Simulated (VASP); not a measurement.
# Band-edge properties of BaH2, part 6 of 11

Wanted: where the band edges of BaH2 lie, how heavy the carriers are and how strain moves the gap. The cell is generated by rule, not measured, and may not be a known phase.

VASP 6.6.1, plane waves and PAW; the level of theory is named at each step.

So far, least gap on mesh and path (eV): step 3 (bands on a dense mesh, PBEsol) 1.41; step 5 (bands with spin-orbit coupling, PBEsol, spin-orbit coupling) 1.40; step 8 (bands on the mesh of the strain series, PBEsol) 1.41.

### Step 9. Strained cell, atoms relaxed, strain hydrostatic -0.5 %

Level of this step: PBEsol; plane waves and PAW (Ba_sv, H); invented cell (VASP).

Strain can move atoms inside the cell where symmetry leaves them free, so a relaxation comes before the gap is read.

Input file INCAR:

```
SYSTEM = BaH2
PREC = Accurate
ENCUT = 400
EDIFF = 1E-06
NELM = 100
ISMEAR = 0
SIGMA = 0.02
LREAL = .FALSE.
ALGO = Normal
GGA = PS
NBANDS = 12
LORBIT = 11
LWAVE = .FALSE.
LCHARG = .FALSE.
KPAR = 4
IBRION = 2
NSW = 30
ISIF = 2
EDIFFG = -0.003
```

Input file POSCAR:

```
BaH2
1.0
    3.8696425580      0.0000000000      0.0000000000
   -1.9348212790      3.3512087580      0.0000000000
    0.0000000000      0.0000000000      6.0450528500
Ba H
1 2
Direct
    0.0000000000      0.0000000000      0.0000000000
    0.3333333330      0.6666666670      0.1933749905
    0.6666666670      0.3333333330      0.8066250095
```

Input file KPOINTS:

```
Automatic mesh
0
Gamma
8 8 6
0 0 0
```

PAW data sets: Ba_sv and H (PBE family, release 64).

Launch:

```console
mpirun -np 4 vasp_std
```

The log of the run:

```text
[... set-up lines as in an earlier step ...]
 entering main loop
       N       E                     dE             d eps       ncg     rms          rms(c)
DAV:   1     0.554908590154E+02    0.55491E+02   -0.43076E+03  1208   0.666E+02
DAV:   2    -0.676340234482E+01   -0.62254E+02   -0.58988E+02  1532   0.138E+02
DAV:   3    -0.103243128349E+02   -0.35609E+01   -0.35475E+01  1664   0.369E+01
DAV:   4    -0.104229655068E+02   -0.98653E-01   -0.98591E-01  1636   0.545E+00
DAV:   5    -0.104258367797E+02   -0.28713E-02   -0.28712E-02  1728   0.716E-01    0.631E+00
DAV:   6    -0.939812335407E+01    0.10277E+01   -0.76970E-01  1412   0.401E+00    0.342E+00
DAV:   7    -0.905808471411E+01    0.34004E+00   -0.11395E+00  1452   0.442E+00    0.753E-01
DAV:   8    -0.907386471298E+01   -0.15780E-01   -0.72626E-02  1368   0.142E+00    0.245E-01
DAV:   9    -0.908182505846E+01   -0.79603E-02   -0.24772E-02  1328   0.697E-01    0.167E-01
DAV:  10    -0.908222810538E+01   -0.40305E-03   -0.16724E-03  1396   0.172E-01    0.386E-02
DAV:  11    -0.908286040939E+01   -0.63230E-03   -0.65538E-04  1316   0.114E-01    0.365E-02
DAV:  12    -0.908288809808E+01   -0.27689E-04   -0.16671E-04  1484   0.563E-02    0.348E-03
DAV:  13    -0.908289349727E+01   -0.53992E-05   -0.13214E-05  1384   0.168E-02    0.587E-03
DAV:  14    -0.908289406537E+01   -0.56811E-06   -0.11938E-06  1516   0.648E-03
   1 F= -.90828941E+01 E0= -.90828941E+01  d E =-.908289E+01
 curvature:   0.00 expect dE= 0.000E+00 dE for cont linesearch  0.000E+00
 trial: gam= 0.00000 g(F)=  0.174E-03 g(S)=  0.000E+00 ort = 0.000E+00 (trialstep = 0.100E+01)
 search vector abs. value=  0.174E-03
 bond charge predicted
       N       E                     dE             d eps       ncg     rms          rms(c)
DAV:   1    -0.908306758890E+01   -0.17409E-03   -0.28207E-03  1260   0.275E-01    0.162E-02
DAV:   2    -0.908306075714E+01    0.68318E-05   -0.14963E-05  1508   0.178E-02    0.687E-03
DAV:   3    -0.908305796752E+01    0.27896E-05   -0.75788E-06  1476   0.944E-03    0.106E-03
DAV:   4    -0.908305801613E+01   -0.48607E-07   -0.24533E-07   768   0.214E-03
   2 F= -.90830580E+01 E0= -.90830580E+01  d E =-.163951E-03
[...]
3 F= -.90834323E+01 E0= -.90834323E+01  d E =-.538274E-03
[...]
4 F= -.90836561E+01 E0= -.90836561E+01  d E =-.762069E-03
 curvature:  -4.25 expect dE=-0.106E-04 dE for cont linesearch -0.106E-04
 ZBRENT: bracketing found
 ZBRENT: interpolating
 opt :   8.9318  next Energy=    -9.083667 (dE=-0.773E-03)
 bond charge predicted
       N       E                     dE             d eps       ncg     rms          rms(c)
DAV:   1    -0.908367835488E+01   -0.22460E-04   -0.32149E-03  1256   0.293E-01    0.174E-02
DAV:   2    -0.908367101838E+01    0.73365E-05   -0.16946E-05  1532   0.190E-02    0.732E-03
DAV:   3    -0.908366803554E+01    0.29828E-05   -0.85231E-06  1468   0.999E-03    0.114E-03
DAV:   4    -0.908366800335E+01    0.32185E-07   -0.28198E-07   800   0.227E-03
   5 F= -.90836680E+01 E0= -.90836680E+01  d E =-.773938E-03
 curvature:  -4.46 expect dE=-0.132E-07 dE for cont linesearch -0.132E-07
 trial: gam= 0.00000 g(F)=  0.296E-08 g(S)=  0.000E+00 ort =-0.717E-06 (trialstep = 0.259E+01)
 search vector abs. value=  0.306E-08
 reached required accuracy - stopping structural energy minimisation
```

Elapsed: 49 s, on 4 MPI ranks of AMD EPYC 7R43, shared host; peak memory 0.61 GiB; 3.2 min of CPU time.

OUTCAR, selected parts (step 9):

```text
   ENCUT  =  400.0 eV  29.40 Ry    5.42 a.u.   6.31  6.31  9.86*2*pi/ulx,y,z

   NELECT =      12.0000    total number of electrons

 E-fermi :  -0.7633

 k-point     1 :       0.0000    0.0000    0.0000
  band No.  band energies     occupation
    ...
      2     -13.1828      2.00000
      3     -12.4100      2.00000
      4     -12.4100      2.00000
      5      -3.9054      2.00000
      6      -1.0870      2.00000
      7       0.9499      0.00000
      8       2.8333      0.00000
      9       2.8333      0.00000
     10       5.5848      0.00000
     11       5.5848      0.00000
    ...

  Total        3.2128914      3.2128914     -0.2485274      0.0000000      0.0000000     -0.0000000
  in kB       65.6650363     65.6650363     -5.0793995      0.0000000      0.0000000     -0.0000000
  external PRESSURE =      42.0835577 kB  Pullay stress =       0.0000000 kB

 POSITION                                       TOTAL-FORCE (eV/Angst)
 -----------------------------------------------------------------------------------
      0.00000      0.00000      0.00000         0.000000      0.000000      0.000000
     -0.00000      2.23414      1.18725        -0.000000      0.000000     -0.000175
      1.93482      1.11707      4.85780         0.000000      0.000000      0.000175
 -----------------------------------------------------------------------------------
    total drift:                                0.000000      0.000000     -0.000000

  FREE ENERGIE OF THE ION-ELECTRON SYSTEM (eV)
  ---------------------------------------------------
  free  energy   TOTEN  =        -9.0836680034 eV

  energy  without entropy=       -9.0836680034  energy(sigma->0) =       -9.08366800

[... 5 parts as in an earlier step ...]

[... 12 further parts left out ...]
```

CONTCAR:

```
BaH2
   1.00000000000000
     3.8696425579999998    0.0000000000000000    0.0000000000000000
    -1.9348212789999999    3.3512087579999998    0.0000000000000000
     0.0000000000000000    0.0000000000000000    6.0450528500000003
  Ba              H
     1     2
Direct
     0.0000000000000000    0.0000000000000000    0.0000000000000000
     0.3333333329999988    0.6666666670000012    0.1964008515713013
     0.6666666670000012    0.3333333329999988    0.8035991484286988
```

The steps of the relaxation:

```
step  energy less that of the first step (eV)  largest force (eV/Å)
   1                                   0.0000                0.0425
   2                                  -0.0002                0.0378
   3                                  -0.0005                0.0235
   4                                  -0.0008                0.0051
   5                                  -0.0008                0.0002
```

The atoms that moved most (Å):

```
atom     dx     dy      dz  length
  H3  0.000  0.000  -0.018   0.018
  H2  0.000  0.000   0.018   0.018
```

The relaxed structure:

```cif
data_structure
_symmetry_space_group_name_H-M 'P 1'
_symmetry_Int_Tables_number 1
_cell_length_a 3.8696
_cell_length_b 3.8696
_cell_length_c 6.0451
_cell_angle_alpha 90.000
_cell_angle_beta 90.000
_cell_angle_gamma 120.000
_cell_volume 78.39
loop_
_atom_site_label
_atom_site_type_symbol
_atom_site_fract_x
_atom_site_fract_y
_atom_site_fract_z
_atom_site_occupancy
Ba1 Ba 0.00000 0.00000 0.00000 1
H2 H 0.33333 0.66667 0.19640 1
H3 H 0.66667 0.33333 0.80360 1
```

Numbers from this step:

```yaml
scf_cycles: 32
bands: 12
free_energy_toten: -9.084 eV
fermi_energy: -0.7633 eV
pressure: 4.208 GPa
gap_on_the_k_mesh: 1.348 eV
least_direct_gap_on_the_k_mesh: 1.348 eV
```

The relaxation ends 0.3 meV an atom lower, with a largest force of 1.8e-4 eV/Å.

### Step 10. Bands of the strained cell, strain hydrostatic -0.5 %

The gap is read at the strained, relaxed geometry.

Edit INCAR of step 9 so:

```diff
@@ -10,3 +10,3 @@
 GGA = PS
-NBANDS = 12
+NBANDS = 19
 LORBIT = 11
@@ -15,5 +15,2 @@
 KPAR = 4
-IBRION = 2
-NSW = 30
 ISIF = 2
-EDIFFG = -0.003
```

Input file POSCAR:

```
BaH2
1.0
    3.8696425580      0.0000000000      0.0000000000
   -1.9348212790      3.3512087580      0.0000000000
    0.0000000000      0.0000000000      6.0450528500
Ba H
1 2
Direct
    0.0000000000      0.0000000000      0.0000000000
    0.3333333330      0.6666666670      0.1964008516
    0.6666666670      0.3333333330      0.8035991484
```

KPOINTS is that of step 9.

Input file KPOINTS_OPT:

```
Line mode
16
Line-mode
Reciprocal
  0.00000000   0.00000000   0.00000000 GAMMA
  0.50000000   0.00000000   0.00000000 M

  0.50000000   0.00000000   0.00000000 M
  0.33333333   0.33333333   0.00000000 K

  0.33333333   0.33333333   0.00000000 K
  0.00000000   0.00000000   0.00000000 GAMMA

  0.00000000   0.00000000   0.00000000 GAMMA
  0.00000000   0.00000000   0.50000000 A

  0.00000000   0.00000000   0.50000000 A
  0.50000000   0.00000000   0.50000000 L

  0.50000000   0.00000000   0.50000000 L
  0.33333333   0.33333333   0.50000000 H

  0.33333333   0.33333333   0.50000000 H
  0.00000000   0.00000000   0.50000000 A

  0.50000000   0.00000000   0.50000000 L
  0.50000000   0.00000000   0.00000000 M

  0.33333333   0.33333333   0.00000000 K
  0.33333333   0.33333333   0.50000000 H
```

Launch:

```console
mpirun -np 4 vasp_std
```

The log of the run:

```text
[... set-up lines as in an earlier step ...]
 entering main loop
       N       E                     dE             d eps       ncg     rms          rms(c)
DAV:   1     0.485479264922E+02    0.48548E+02   -0.40303E+03  1900   0.420E+02
DAV:   2    -0.754224432264E+01   -0.56090E+02   -0.52893E+02  2550   0.106E+02
DAV:   3    -0.103323344618E+02   -0.27901E+01   -0.27735E+01  2444   0.219E+01
DAV:   4    -0.103935262678E+02   -0.61192E-01   -0.61152E-01  2521   0.299E+00
DAV:   5    -0.103948157689E+02   -0.12895E-02   -0.12894E-02  2296   0.346E-01    0.625E+00
DAV:   6    -0.938833807775E+01    0.10065E+01   -0.38902E-01  2154   0.251E+00    0.334E+00
DAV:   7    -0.905874716768E+01    0.32959E+00   -0.67936E-01  2151   0.284E+00    0.770E-01
DAV:   8    -0.907545972544E+01   -0.16713E-01   -0.48322E-02  2186   0.915E-01    0.261E-01
DAV:   9    -0.908167768997E+01   -0.62180E-02   -0.11536E-02  2126   0.386E-01    0.179E-01
DAV:  10    -0.908325411309E+01   -0.15764E-02   -0.17150E-03  2158   0.132E-01    0.355E-02
DAV:  11    -0.908366066854E+01   -0.40656E-03   -0.38085E-04  2272   0.664E-02    0.364E-02
DAV:  12    -0.908366624361E+01   -0.55751E-05   -0.13446E-04  2116   0.398E-02    0.298E-03
DAV:  13    -0.908366710326E+01   -0.85966E-06   -0.39436E-06  2330   0.772E-03
   1 F= -.90836671E+01 E0= -.90836671E+01  d E =-.562686E-38
 Start KPOINTS_OPT (optional k-point list driver)
k-point batch [1-50\144]
       N       E                     dE             ncg
DAV:   1    -0.433402756677E+04   -0.15777E+05     1900
DAV:   2    -0.699456024553E+04   -0.26605E+04     2615
DAV:   3    -0.712448444662E+04   -0.12992E+03     2410
DAV:   4    -0.712706759638E+04   -0.25831E+01     2489
DAV:   5    -0.712711776363E+04   -0.50167E-01     2252
DAV:   6    -0.712711906323E+04   -0.12996E-02     2442
DAV:   7    -0.712711909595E+04   -0.32710E-04     1965
DAV:   8    -0.712711909669E+04   -0.74925E-06     1455
[...]
k-point batch [101-144\144]
       N       E                     dE             ncg
DAV:   1    -0.173014704557E+04   -0.17521E+05     1672
DAV:   2    -0.398961648876E+04   -0.22595E+04     2251
DAV:   3    -0.409702033227E+04   -0.10740E+03     2134
DAV:   4    -0.409920203863E+04   -0.21817E+01     2090
DAV:   5    -0.409926872048E+04   -0.66682E-01     2006
DAV:   6    -0.409927071080E+04   -0.19903E-02     2071
DAV:   7    -0.409927076596E+04   -0.55162E-04     1840
DAV:   8    -0.409927076741E+04   -0.14522E-05     1454
DAV:   9    -0.409927076748E+04   -0.69464E-07     1097
```

Elapsed: 69 s, on 4 MPI ranks; peak memory 0.78 GiB.

OUTCAR, selected parts (step 10):

```text
   NELECT =      12.0000    total number of electrons

 E-fermi :  -0.6696

 k-point     1 :       0.0000    0.0000    0.0000
  band No.  band energies     occupation
    ...
      2     -13.1830      2.00000
      3     -12.4103      2.00000
      4     -12.4103      2.00000
      5      -3.9055      2.00000
      6      -1.0872      2.00000
      7       0.9496      0.00000
      8       2.8330      0.00000
      9       2.8330      0.00000
     10       5.5846      0.00000
     11       5.5846      0.00000
    ...

  Total        3.2134384      3.2134384     -0.2462700      0.0000000      0.0000000     -0.0000000
  in kB       65.6762170     65.6762170     -5.0332636      0.0000000      0.0000000     -0.0000000
  external PRESSURE =      42.1063902 kB  Pullay stress =       0.0000000 kB

 POSITION                                       TOTAL-FORCE (eV/Angst)
 -----------------------------------------------------------------------------------
      0.00000      0.00000      0.00000         0.000000      0.000000      0.000000
     -0.00000      2.23414      1.18725         0.000000      0.000000     -0.000439
      1.93482      1.11707      4.85780        -0.000000      0.000000      0.000439
 -----------------------------------------------------------------------------------
    total drift:                               -0.000000     -0.000000      0.000000

  FREE ENERGIE OF THE ION-ELECTRON SYSTEM (eV)
  ---------------------------------------------------
  free  energy   TOTEN  =        -9.0836671033 eV

  energy  without entropy=       -9.0836671033  energy(sigma->0) =       -9.08366710

[... 8 parts as in an earlier step ...]

[... 9 further parts left out ...]
```

Numbers from this step:

```
SCF cycles                        : 13
bands                             : 19
Fermi energy                      : -0.6696 eV
pressure                          : 4.211 GPa
least gap on mesh and path        : 1.348 eV
least direct gap on mesh and path : 1.348 eV
```

Electronic bands along the path, in eV, zero at the valence-band top; v1 is the highest filled band, c1 the lowest empty one:

```csv
point,v2,v1,c1,c2,c3,c4
Γ,-3.06,-0.24,1.80,3.68,3.68,6.43
0.53 of the way,-2.02,-1.10,2.43,3.10,5.32,5.80
M,-2.41,-0.14,1.56,3.71,5.25,6.06
0.53 of the way,-1.95,-0.57,2.14,3.93,4.08,6.59
K,-1.25,-1.25,3.14,3.14,4.15,6.54
0.53 of the way,-1.77,-1.34,2.81,2.81,4.76,5.47
Γ,-3.06,-0.24,1.80,3.68,3.68,6.43
0.53 of the way,-2.94,-0.54,2.41,3.69,3.69,5.63
A,-2.83,-0.76,3.17,3.69,3.69,4.52
0.47 of the way,-1.94,-1.25,2.42,3.95,5.00,5.00
L,-2.47,0.00,1.35,4.94,5.10,5.32
0.47 of the way,-2.11,-0.41,1.82,4.15,5.07,6.15
H,-1.29,-1.29,3.00,3.00,5.28,6.84
0.47 of the way,-1.66,-1.29,2.35,4.03,4.49,5.44
A,-2.83,-0.76,3.17,3.69,3.69,4.52
jump to L,-2.47,0.00,1.35,4.94,5.10,5.32
0.47 of the way,-2.45,-0.07,1.45,4.14,5.17,6.00
M,-2.41,-0.14,1.56,3.71,5.25,6.06
jump to K,-1.25,-1.25,3.14,3.14,4.15,6.54
0.47 of the way,-1.26,-1.26,3.08,3.08,4.51,7.00
H,-1.29,-1.29,3.00,3.00,5.28,6.84
```

Of the projections kept (Ba, H), the largest for each band there; the rest of the weight can lie on other orbitals:

| point | v2 | v1 | c1 | c2 | c3 | c4 |
| --- | --- | --- | --- | --- | --- | --- |
| Γ | H 0.62 | H 0.80 | Ba 0.98 | Ba 0.99 | Ba 0.99 | Ba 1.00 |
| M | H 0.57 | H 0.72 | Ba 0.97 | Ba 0.99 | Ba 0.99 | H 0.53 |
| K | H 0.60 | H 0.60 | Ba 0.99 | Ba 0.99 | Ba 0.99 | Ba 0.93 |
| Γ | H 0.62 | H 0.80 | Ba 0.98 | Ba 0.99 | Ba 0.99 | Ba 1.00 |
| A | H 0.60 | H 0.75 | Ba 0.96 | Ba 0.99 | Ba 0.99 | H 0.98 |
| L | H 0.58 | H 0.73 | Ba 0.98 | Ba 0.99 | Ba 0.98 | Ba 0.95 |

The electronic bands as a text plot (rows in eV, shown from -3.1 to 7.3 only):

```
    7.1 |+     +  ++   + ++   +        +        ++   +         ++
    6.7 |         +++++    +   +     ++ +     +++ +          ++
    6.3 |+++  ++++  + +++   +++++++++        +   +    ++   ++
    5.8 |   ++           +      +    +++   ++     ++     ++
    5.4 |    ++++         ++     +   + ++++   +++  ++++ + +++   +
    5.0 |   +    +        +         + ++++++++   +  +   ++     +
    4.5 |  +      +      + +      ++ + ++         ++ + + +    +
    4.1 | +        ++++++   +       + +     +      +  +   +  +
    3.7 |++    ++++ +  ++   ++++++++ +       +   ++ ++ +   ++
    3.2 |  ++++      ++  + +      +++         + +     ++     +++
    2.8 |           + +++++      +   +        +++    +          +
    2.4 |  ++++    +       +    +     +          ++++
    1.9 |++    +  +         ++++       ++    +
    1.5 |       ++                       ++++           +++++
    1.1 |
    0.6 |
    0.2 |                                 *             *
   -0.2 |*     ****          ***         * **            ****
   -0.7 | **  *    *        *   ****    *    *         *
   -1.1 |   **      *****  *        ****      ****** **      ****
   -1.5 |           * *****                   * ** **
   -2.0 |   ***    *      *           **     *    * **
   -2.4 |  *   ****        *        **  *****         * *****
   -2.8 |**                 ********                   *
         Γ      M    K        Γ   A       L    H       A|L M|K  H
```

On this path the gap is direct, 1.35 eV, with the valence top at L and the conduction bottom at L.

### Step 11. Strained cell, atoms relaxed, strain hydrostatic 0.5 %

Edit INCAR of step 10 so:

```diff
@@ -10,3 +10,3 @@
 GGA = PS
-NBANDS = 19
+NBANDS = 12
 LORBIT = 11
@@ -15,2 +15,5 @@
 KPAR = 4
+IBRION = 2
+NSW = 30
 ISIF = 2
+EDIFFG = -0.003
```

Input file POSCAR:

```
BaH2
1.0
    3.9085334380      0.0000000000      0.0000000000
   -1.9542667190      3.3848892480      0.0000000000
    0.0000000000      0.0000000000      6.1058071500
Ba H
1 2
Direct
    0.0000000000      0.0000000000      0.0000000000
    0.3333333330      0.6666666670      0.1933749905
    0.6666666670      0.3333333330      0.8066250095
```

KPOINTS is that of step 10.

Launch:

```console
mpirun -np 4 vasp_std
```

The log of the run:

```text
[... set-up lines as in an earlier step ...]
 entering main loop
       N       E                     dE             d eps       ncg     rms          rms(c)
DAV:   1     0.547297415871E+02    0.54730E+02   -0.42619E+03  1200   0.661E+02
DAV:   2    -0.684481965763E+01   -0.61575E+02   -0.58794E+02  1560   0.139E+02
DAV:   3    -0.103326645494E+02   -0.34878E+01   -0.34719E+01  1604   0.363E+01
DAV:   4    -0.104444976266E+02   -0.11183E+00   -0.11178E+00  1672   0.561E+00
[...]
DAV:  12    -0.914485253473E+01   -0.28931E-04   -0.15656E-04  1488   0.543E-02    0.381E-03
DAV:  13    -0.914485862853E+01   -0.60938E-05   -0.15217E-05  1368   0.177E-02    0.636E-03
DAV:  14    -0.914485912189E+01   -0.49336E-06   -0.12598E-06  1572   0.654E-03
   1 F= -.91448591E+01 E0= -.91448591E+01  d E =-.914486E+01
[...]
2 F= -.91450141E+01 E0= -.91450141E+01  d E =-.154940E-03
[...]
3 F= -.91453722E+01 E0= -.91453722E+01  d E =-.513060E-03
[...]
4 F= -.91456115E+01 E0= -.91456115E+01  d E =-.752362E-03
[...]
reached required accuracy - stopping structural energy minimisation
```

Wall time 32 s (4 MPI ranks); peak memory 0.64 GiB; 2.1 min of CPU time.

Parts of OUTCAR (step 11):

```text
  Total        2.9324051      2.9324051     -0.2177043      0.0000000      0.0000000      0.0000000
  in kB       58.1611756     58.1611756     -4.3179365      0.0000000      0.0000000      0.0000000
  external PRESSURE =      37.3348049 kB  Pullay stress =       0.0000000 kB

 POSITION                                       TOTAL-FORCE (eV/Angst)
 -----------------------------------------------------------------------------------
      3.90853      0.00000      6.10581        -0.000000      0.000000      0.000000
     -0.00000      2.25659      1.16084        -0.000000      0.000000      0.002990
      1.95427      1.12830      4.94497         0.000000     -0.000000     -0.002990
 -----------------------------------------------------------------------------------
    total drift:                                0.000000      0.000000      0.000000

  FREE ENERGIE OF THE ION-ELECTRON SYSTEM (eV)
  ---------------------------------------------------
  free  energy   TOTEN  =        -9.1456114843 eV

  energy  without entropy=       -9.1456114843  energy(sigma->0) =       -9.14561148

[... 2 parts as in an earlier step ...]

[... 2 further parts left out ...]
[key lines of the parts left out:]
E-fermi :  -0.7784
```

Step by step:

| step | energy less that of the first step (eV) | largest force (eV/Å) |
| --- | --- | --- |
| 1 | 0.0000 | 0.0412 |
| 2 | -0.0002 | 0.0368 |
| 3 | -0.0005 | 0.0235 |
| 4 | -0.0008 | 0.0030 |

The atoms that moved most (Å):

```csv
atom,dx,dy,dz,length
H2,0.000,0.000,-0.020,0.020
H3,0.000,0.000,0.020,0.020
```

Final coordinates:

```xyz
3
Lattice="3.9085 0.0000 0.0000 -1.9543 3.3849 0.0000 0.0000 0.0000 6.1058" Properties=species:S:1:pos:R:3 pbc="T T T"
Ba    0.0000    0.0000    0.0000
H     0.0000    2.2566    1.1608
H     1.9543    1.1283    4.9450
```

The relaxation ends 0.3 meV an atom lower, with a largest force of 0.0030 eV/Å.

[end of part 6 of 11]

[Lines on the potential files, build, host, timing and source positions are cut from VASP's logs without a mark.]

[Logs are printed without paths, hosts, clocks, repeated set-up lines and the standing remarks that a program may print on its own settings, such as how far it seeks lower states.]

[Hosts, paths, dates, database ids (printed as entryN), source tags and the programs' standing remarks are cut or masked in the printed files.]

[In band tables of VASP the shares of atoms and orbitals are scaled to a sum of 1 inside the atoms' spheres.]
